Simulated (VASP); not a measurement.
Computed with PBEsol GGA, VASP's PBE PAW potentials (set 64) (plane waves; VASP 6.6.1). For the alloy's cell: Settings: 520 eV cut-off, 7×7×14 Γ-centred mesh, tetrahedra with Blöchl corrections, potentials Ti_sv N C.

| end member | E (eV/atom) | V (Å³/atom) | gap (eV) |
|---|---|---|---|
| TiC (rock salt) | -9.9009 | 9.90 | 0.00 |
| TiN (rock salt) | -10.3905 | 9.30 | 0.00 |

An ordered cell with a fraction 0.75 of the second end member relaxes to

Ti4CN3 has the orthorhombic space group Cmmm (No. 65), Pearson symbol oS16. Cell: a = 5.979 Å, b = 8.468 Å, c = 2.985 Å, α = 90.00°, β = 90.00°, γ = 90.00°. Ti1 on 4i has 1 C at 2.095 Å and 5 N at 2.112–2.140 Å (octahedral). Ti2 on 4h sees 2 C at 2.106 Å and 4 N at 2.117 Å (octahedral). N1 on 2a has 6 Ti at 2.118–2.140 Å (octahedral). N2 on 4f is surrounded by 6 Ti at 2.112–2.117 Å (octahedral). C on 2b has 6 Ti at 2.095–2.106 Å (octahedral). (Neighbours: up to the widest gap in distance over summed covalent radii, below 1.35, at either atom; cation-cation and far metal-metal contacts left out.)
(The calculation used a cell of 8 atoms; values per cell refer to that cell.)

### Question
Estimate the mixing energy, the deviation from a linear volume and the gap.

### Answer
Its energy is -10.2920 eV/atom, so the mixing energy is -24 meV/atom. The volume of 9.44 Å³/atom lies -0.1 % from the linear mean. The cell is without a gap at this level.
